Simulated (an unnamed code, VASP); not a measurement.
## Cross-check of ZrS2 (1T-ZrS2 bilayer, AA) between VASP and the unnamed code

Wanted: the spread between two codes on one cell, functional and k mesh. Of the first pair: The structure shown is the start of the unnamed-code relaxation below; VASP solves that cell, so the two are compared at the walk's first step.

Method: plane waves, with VASP 6.6.1 beside it; PBE with D3(BJ), in the unnamed code.

## (1) Starting point

The cell holds 6 atoms: 4 S and 2 Zr. Cell: a = 3.680 Å, b = 3.680 Å, c = 42.403 Å, α = 90.0°, β = 90.0°, γ = 120.0°. Vacuum lies along c. The height across the vacuum is the one that the program set for its solve, not the one typed.

## (2) the unnamed code: relaxation, PBE with D3(BJ)

The unnamed code runs on its default PAW (the set named soft_2) files.

The two programs are compared at the cell with which this relaxation starts, whose forces are those of its first step.

Input file input.yaml:

```yaml
crystal:
  lattice:
    - [3.68, 0.0, 0.0]
    - [-1.84, 3.1869734859, 0.0]
    - [0.0, 0.0, 25.3016082617]
  atoms:
    - { symbol: S, position: [0.6666666667, 0.3333333333, 0.3161854344] }
    - { symbol: Zr, position: [0.0, 0.0, 0.3784503327] }
    - { symbol: S, position: [0.3333333333, 0.6666666667, 0.440715231] }
    - { symbol: S, position: [0.6666666667, 0.3333333333, 0.559284769] }
    - { symbol: Zr, position: [0.0, 0.0, 0.6215496673] }
    - { symbol: S, position: [0.3333333333, 0.6666666667, 0.6838145656] }
  periodic: [true, true, false]
kpoints:
  mp_grid: { grid: [9, 9, 1] }
hamiltonian:
  xc: pbe
  dispersion: d3bj
scf:
  occupations: { method: fermi_dirac, width: 0.05 }
relax:
  f_tol: 0.01
  max_steps: 90
  cell: {}
```

On the command line:

```console
$ dft run input.yaml --threads 2 --pin off --max-ram 4096MiB --backend cpu --events-out ev --progress --plain --runs-dir out
```

Numbers of over 12 decimals in the logs are rounded to 6 here.

The log of the run:

```text
Warning: crystal.periodic: the lattice vector that does not repeat stood 0.000° off the slab's normal, 25.302 Å along it as the deck builds it. The run solves the slab on a vector along the normal, 42.403 Å long, with every atom where it was (on the deck's vector they left 16.00 Å outside them, and the widest stretch free of ions among them is 3.00 Å). A fractional position that the run reports is one of the run's ce [...]
crystal.periodic: the lattice vector that does not repeat stood 0.000° off the slab's normal, 25.302 Å along it as the deck builds it. The run solves the slab on a vector along the normal, 42.403 Å long, with every atom where it was (on the deck's vector they left 16.00 Å outside them, and the widest stretch free of ions among them is 3.00 Å). A fractional position that the run reports is one of the run's cell, which [...]
Engine: dft, x86_64-unknown-linux-gnu
Pseudopotentials: kind: paw
Pseudopotential: S, paw, valence charge 6, recommended cutoff 420 eV (normal), S.paw
Pseudopotential: Zr, paw, valence charge 12, recommended cutoff 420 eV (normal), Zr.paw
Functional definition: PBE
  parameter kappa = 0.804
  parameter beta = 0.066725
  exchange = pbe_x(kappa = kappa, mu = beta*pi^2/3)
  correlation = pbe_c(beta = beta)
Crystal: 6 atoms, lattice volume = 497.308 Å³
Basis set: ecut = 420 eV, 9717 PW (Γ), exchange–correlation on 50×50×576 points (8 copies of the dense FFT grid, shifted against one another)
Bands: 30, of which v1, the nominal top of the filled ones, is band 24 counted from 1 (23 counted from 0)
Symmetry: 12 space group operations
Space group: P-3m1 (ITA 164), of the structure as read, at distance tolerance 7.9e-5 Å
k-points: 12 of 81
Non-local potential: S, projectors of the file, l = 0: 2, l = 1: 2, l = 2: 2
Non-local potential: Zr, projectors of the file, l = 0: 3, l = 1: 2, l = 2: 2, l = 3: 2
PAW form: soft (Blöchl's): semilocal exchange-correlation on the pseudo side does not see the compensation charge
PAW one-centre angular grid: S, 110 points (default); XC on 64 Gauss nodes
PAW one-centre angular grid: Zr, 590 points (default); XC on 64 Gauss nodes
Initial density: superposition of atomic densities (neutral atoms: chi_scale 0, normalization atom), corrected by the library's trained network
Initial wavefunctions: pseudopotential atomic-orbital guess
Functional: x = pbe(κ = 0.804, μ = 0.219515), c = pbe(β = 0.066725)
SCF iter   1: F=—  HF=-11986.626151 eV  |F-HF|=—  |Δ(HF+E_count)|=         —  Δρ=7.26e-4  dr2=1.53e-2  ethr=1.77e-3  ⟨swp⟩=9.8  Hψ=2250  notcnv=0
[...]
iter 1 solved again at ethr=4.45e-4 eV; its pass at ethr=3.10e-3 eV (dr2=2.14e-1 eV) is discarded
SCF iter   1: F=—  HF=-11987.048909 eV  |F-HF|=—  |Δ(HF+E_count)|=         —  Δρ=6.15e-3  dr2=2.19e-1  ethr=4.45e-4  ⟨swp⟩=2.0  Hψ=2522  notcnv=0
preconditioner: auto → Resta (q_TF=auto, 1.854 Å⁻¹)  ε∞=2.7  [insulator: Δε(μ)=1.059 eV  Ē_g=7.263 eV  σ=0.050 eV  W_gap=1.00  n_scr=24 (ndim 8)  ℏωp=9.5 eV  f_vac=0.707  D(μ)=0.00/eV (n_scr^D=0)  ε∞_Penn≈2.7  vacuum switching on, ρ_ref=3.8e-3 e/Å³]
SCF iter   2: F=—  HF=-11987.036131 eV  |F-HF|=—  |Δ(HF+E_count)|=   1.28e-2  Δρ=2.98e-3  dr2=1.27e-1  ethr=4.45e-4  ⟨swp⟩=3.0  Hψ=599  notcnv=0
SCF iter   3: F=—  HF=-11987.026072 eV  |F-HF|=—  |Δ(HF+E_count)|=   1.01e-2  Δρ=2.24e-3  dr2=3.13e-2  ethr=2.64e-4  ⟨swp⟩=2.7  Hψ=574  notcnv=0  defer=2
SCF iter   4: F=—  HF=-11987.026187 eV  |F-HF|=—  |Δ(HF+E_count)|=   1.16e-4  Δρ=9.73e-4  dr2=6.91e-3  ethr=6.52e-5  ⟨swp⟩=2.5  Hψ=652  notcnv=0  defer=2
SCF iter   5: F=—  HF=-11987.026292 eV  |F-HF|=—  |Δ(HF+E_count)|=   1.04e-4  Δρ=3.01e-4  dr2=8.62e-4  ethr=1.44e-5  ⟨swp⟩=2.8  Hψ=576  notcnv=0  defer=2
SCF iter   6: F=—  HF=-11987.026227 eV  |F-HF|=—  |Δ(HF+E_count)|=   6.47e-5  Δρ=1.32e-4  dr2=1.13e-4  ethr=1.80e-6  ⟨swp⟩=3.1  Hψ=654  notcnv=0  defer=2
SCF iter   7: F=—  HF=-11987.026196 eV  |F-HF|=—  |Δ(HF+E_count)|=   3.11e-5  Δρ=3.07e-5  dr2=3.42e-6  ethr=2.36e-7  ⟨swp⟩=2.5  Hψ=690  notcnv=0  defer=2
SCF iter   8: F=—  HF=-11987.026341 eV  |F-HF|=—  |Δ(HF+E_count)|=   1.46e-4  Δρ=4.47e-6  dr2=1.43e-7  ethr=7.14e-9  ⟨swp⟩=3.4  Hψ=826  notcnv=0  defer=2
SCF iter   9: F=—  HF=-11987.026341 eV  |F-HF|=—  |Δ(HF+E_count)|=   7.74e-8  Δρ=2.53e-6  dr2=3.66e-8  ethr=2.99e-10  ⟨swp⟩=3.4  Hψ=807  notcnv=0  defer=2
SCF iter  10: F=—  HF=-11987.026341 eV  |F-HF|=—  |Δ(HF+E_count)|=   4.57e-9  Δρ=8.17e-7  dr2=3.47e-9  ethr=7.61e-11  ⟨swp⟩=2.5  Hψ=690  notcnv=0  defer=2
SCF iter  11: F=—  HF=-11987.026341 eV  |F-HF|=—  |Δ(HF+E_count)|=  3.82e-10  Δρ=2.10e-7  dr2=4.33e-10  ethr=7.23e-12  ⟨swp⟩=2.5  Hψ=688  notcnv=0  defer=2
SCF iter  12: F=-11987.026341 eV  HF=-11987.026341 eV  |F-HF|=1.47e-10  |Δ(HF+E_count)|=  3.64e-11  Δρ=3.75e-8  dr2=1.21e-11  ethr=1.00e-12  ⟨swp⟩=7.6  Hψ=2730  notcnv=0
SCF 5 converged in 12 iterations: F = -11987.026341 eV  dr2 = 1.21e-11
relax step   5: F+E_penalty+E_count = -11987.02634138 eV  Δ(F+E_penalty+E_count) = -6.410e-3 eV  max|allowed force component| = 2.088e-2 eV/Å  Δτ_max = 0.0533 Å  P = -0.022 N/m  Ω = 487.302 Å³  energy of the carried Pulay correction = +2.345e-4 eV  fix = [c, alpha, beta]  reactions: c -0.000 N/m  (12 SCF iters, accepted)
[...]
relax step   6: F+E_penalty+E_count = -11987.02710341 eV  Δ(F+E_penalty+E_count) = -7.620e-4 eV  max|allowed force component| = 2.656e-3 eV/Å  Δτ_max = 0.0231 Å  P = +0.016 N/m  Ω = 486.953 Å³  energy of the carried Pulay correction = +2.428e-4 eV  fix = [c, alpha, beta]  reactions: c +0.000 N/m  (8 SCF iters, dr2 threshold 2.72e-8 eV, accepted)
[...]
relax step   7: F+E_penalty+E_count = -11987.02682848 eV  Δ(F+E_penalty+E_count) = +2.749e-4 eV  max|allowed force component| = 2.674e-3 eV/Å  Δτ_max = 0.0000 Å  P = +0.017 N/m  Ω = 486.953 Å³  fix = [c, alpha, beta]  reactions: c +0.000 N/m  stress off target by 1.73e-2 N/m on what of the cell is left free  SCF on the basis re-selected at this cell (its energy is not comparable with the rows above)  (7 SCF iters)
basis re-selected at this cell: Δ(F+E_penalty+E_count) = +2.749e-4 eV, ΔP = +0.002 N/m vs the last step (what re-selecting the basis moved, of the pressure what is left beyond the Pulay correction that the steps carried, after the strain that the cell walked since its last selection, with what the two solves' SCF thresholds leave and, on support functions, any second-order correction that the steps lacked; it is no m [...]
SCF converged after 7 iterations
Free energy (F): -11987.026828 eV
Harris-Foulkes:  -11987.026828 eV  (|F-HF|=6.18e-11)
Internal energy: -11987.026825 eV  (E = F + TS)
E sigma→0 (E₀):  -11987.026827 eV
Entropy (-TS):   -0.000004 eV (-0.001 meV/atom)
Fermi energy:    -5.887213 eV
--- Per-component energies (eV) ---
  E_band       = -971.269001
  E_kinetic    = 1094.282046
  E_local      = -130008.129857  (includes V_loc(G=0)·N_el)
  E_nonlocal   = 269.263959
  E_hartree    = 64293.042422
  E_xc         = -714.037515
  E_vxc        = -734.316820  (∫ρ·V_xc dr)
  E_paw        = -8307.709828  (= ΣΔE_a)
  E_vpaw       = -178.453011  (= ΣTr[D̂ρ^β])
  E_aug_tail   = 0.000054  (compensation charges beyond the density's cutoff)
  E_ewald      = 61388.066322
  E_disp       = -1.804429  (pairwise vdW)
  E_smearing   = -0.000004  (= −TS)
  E_closure    = 0.000000  (closes the sum)
  Σ components = -11987.026828   (vs F -11987.026828, Δ=0.00e0)
--- Forces (eV/Å), atoms counted from 1 ---
  atom   1  S      0.00000000     0.00000000     0.00129422
  atom   2  Zr     0.00000000     0.00000000     0.00267449
  atom   3  S      0.00000000     0.00000000     0.00022014
  atom   4  S     -0.00000000     0.00000000    -0.00022014
  atom   5  Zr    -0.00000000    -0.00000000    -0.00267449
  atom   6  S     -0.00000000     0.00000000    -0.00129422
  max |Σ_I F_I| component: 1.84e-17 eV/Å
--- 2D stress c σ (N/m, compression-positive) ---
        0.017329       0.000000      -0.000000
        0.000000       0.017329      -0.000000
       -0.000000      -0.000000       0.000000
  P = ½ c Tr σ = 0.0173 N/m
--- Relaxed structure (6 steps of the walk, 5 accepted, 1 SCFs on fresh bases) ---
  F+E_penalty+E_count = -11987.02682848 eV   max|allowed force component| = 2.674e-3 eV/Å   (the final SCF, on the basis selected at the relaxed cell)
  cell:  # Å, volume = 486.9526 Å³
    - [3.641486, 0.0, 0]
    - [-1.820743, 3.153619, 0]
    - [0, 0, 42.403217]
  atoms:
    - { symbol: S, position: [0.666667, 0.333333, 0.196114] }
    - { symbol: Zr, position: [0, 0, 0.230580] }
    - { symbol: S, position: [0.333333, 0.666667, 0.264980] }
    - { symbol: S, position: [0.666667, 0.333333, 0.331711] }
    - { symbol: Zr, position: [0, 0, 0.366111] }
    - { symbol: S, position: [0.333333, 0.666667, 0.400577] }
```

It took 39 s on 2 threads of Intel Xeon Platinum 8559C (Emerald Rapids), shared host; peak memory 0.8 GiB.

## (3) VASP: single point, PBE with D3(BJ), start cell, pair 1

The same cell, functional, mesh and smearing now go to VASP, with its own data sets.

Lines of VASP's logs that name or quote its potential files are left out.

Input file INCAR:

```
SYSTEM = ZrS2
PREC = Accurate
ENCUT = 400
EDIFF = 1E-06
NELM = 120
ISMEAR = -1
SIGMA = 0.05
LREAL = .FALSE.
ALGO = Normal
GGA = PE
IVDW = 12
NBANDS = 30
LASPH = .TRUE.
LORBIT = 11
LWAVE = .FALSE.
LCHARG = .FALSE.
ISIF = 2
LDIPOL = .TRUE.
IDIPOL = 3
DIPOL = 0.5 0.5 0.298
LVHAR = .TRUE.
GGA_COMPAT = .FALSE.
EFERMI = MIDGAP
NELMDL = -8
KPAR = 2
```

Input file POSCAR:

```
ZrS2
1.0
    3.6800000000      0.0000000000      0.0000000000
   -1.8400000000      3.1869730000      0.0000000000
    0.0000000000      0.0000000000     42.4032170000
S Zr
4 2
Direct
    0.6666666667      0.3333333333      0.1886649307
    0.3333333333      0.6666666667      0.2629707081
    0.6666666667      0.3333333333      0.3337200571
    0.3333333333      0.6666666667      0.4080258344
    0.0000000000      0.0000000000      0.2258178194
    0.0000000000      0.0000000000      0.3708729458
```

Input file KPOINTS:

```
Automatic mesh
0
Gamma
9 9 1
0 0 0
```

The projector-augmented-wave data sets are S and Zr_sv (PBE family, release 64).

On the command line:

```console
$ mpirun -np 2 vasp_std
```

The log of the run:

```text
[banner, memory and clock lines left out]
running    2 mpi-ranks, on    1 nodes
 distrk:  each k-point on    1 cores,    2 groups
 distr:  one band on    1 cores,    1 groups

 POSCAR found type information on POSCAR S Zr
 POSCAR found :  2 types and       6 ions
 LDA part: xc-table for (Slater+PW92), standard interpolation
 POSCAR, INCAR and KPOINTS ok, starting setup
 FFT: planning ... GRIDC
 FFT: planning ... GRID_SOFT
 FFT: planning ... GRID
 WAVECAR not read
 entering main loop
       N       E                     dE             d eps       ncg     rms          rms(c)
DAV:   1     0.397701948167E+03    0.39770E+03   -0.18049E+04   888   0.101E+03
DAV:   2     0.699593547635E+01   -0.39071E+03   -0.38181E+03   984   0.271E+02
DAV:   3    -0.435311104230E+02   -0.50527E+02   -0.50091E+02  1016   0.920E+01
DAV:   4    -0.470996482162E+02   -0.35685E+01   -0.35624E+01  1176   0.213E+01
DAV:   5    -0.471888415264E+02   -0.89193E-01   -0.89169E-01  1040   0.318E+00
DAV:   6    -0.471912488657E+02   -0.24073E-02   -0.24071E-02  1086   0.568E-01
DAV:   7    -0.471913181379E+02   -0.69272E-04   -0.69270E-04  1136   0.926E-02
DAV:   8    -0.471913215574E+02   -0.34196E-05   -0.34194E-05  1070   0.191E-02    0.192E+01
DAV:   9    -0.426141960612E+02    0.45771E+01   -0.17698E+01   792   0.182E+01    0.103E+01
DAV:  10    -0.425167058380E+02    0.97490E-01   -0.17673E+00  1068   0.566E+00    0.416E+00
DAV:  11    -0.425290727791E+02   -0.12367E-01   -0.23647E-01   918   0.224E+00    0.120E+00
DAV:  12    -0.425303589399E+02   -0.12862E-02   -0.22576E-02   954   0.824E-01    0.814E-01
DAV:  13    -0.425301645510E+02    0.19439E-03   -0.51974E-03   960   0.457E-01    0.288E-01
DAV:  14    -0.425299235220E+02    0.24103E-03   -0.68864E-04   864   0.144E-01    0.943E-02
[...]
DAV:  20    -0.425300943600E+02   -0.36382E-04   -0.43456E-06   686   0.736E-03    0.936E-03
DAV:  21    -0.425301300416E+02   -0.35682E-04   -0.78502E-07   488   0.439E-03    0.383E-03
DAV:  22    -0.425301624605E+02   -0.32419E-04   -0.13297E-06   596   0.322E-03    0.320E-03
DAV:  23    -0.425301789125E+02   -0.16452E-04   -0.32077E-07   474   0.205E-03    0.275E-03
DAV:  24    -0.425301964675E+02   -0.17555E-04   -0.48529E-07   488   0.173E-03    0.882E-04
DAV:  25    -0.425302006332E+02   -0.41656E-05   -0.10868E-07   426   0.931E-04    0.484E-04
DAV:  26    -0.425302040248E+02   -0.33916E-05   -0.11856E-07   436   0.893E-04    0.262E-04
DAV:  27    -0.425302050204E+02   -0.99566E-06   -0.32690E-08   360   0.532E-04
   1 F= -.44205259E+02 E0= -.44205237E+02  d E =-.435950E-04
```

(Continued in part 2 of 2.)

[Lines on the potential files, build, host, timing and source positions are cut from VASP's logs without a mark.]

[Logs are printed without paths, hosts, clocks, repeated set-up lines and the standing remarks that a program may print on its own settings, such as how far it seeks lower states.]

[Hosts, paths, dates, database ids (printed as entryN), source tags and the programs' standing remarks are cut or masked in the printed files.]

[VASP runs that did not converge can be left out without a line of their own.]
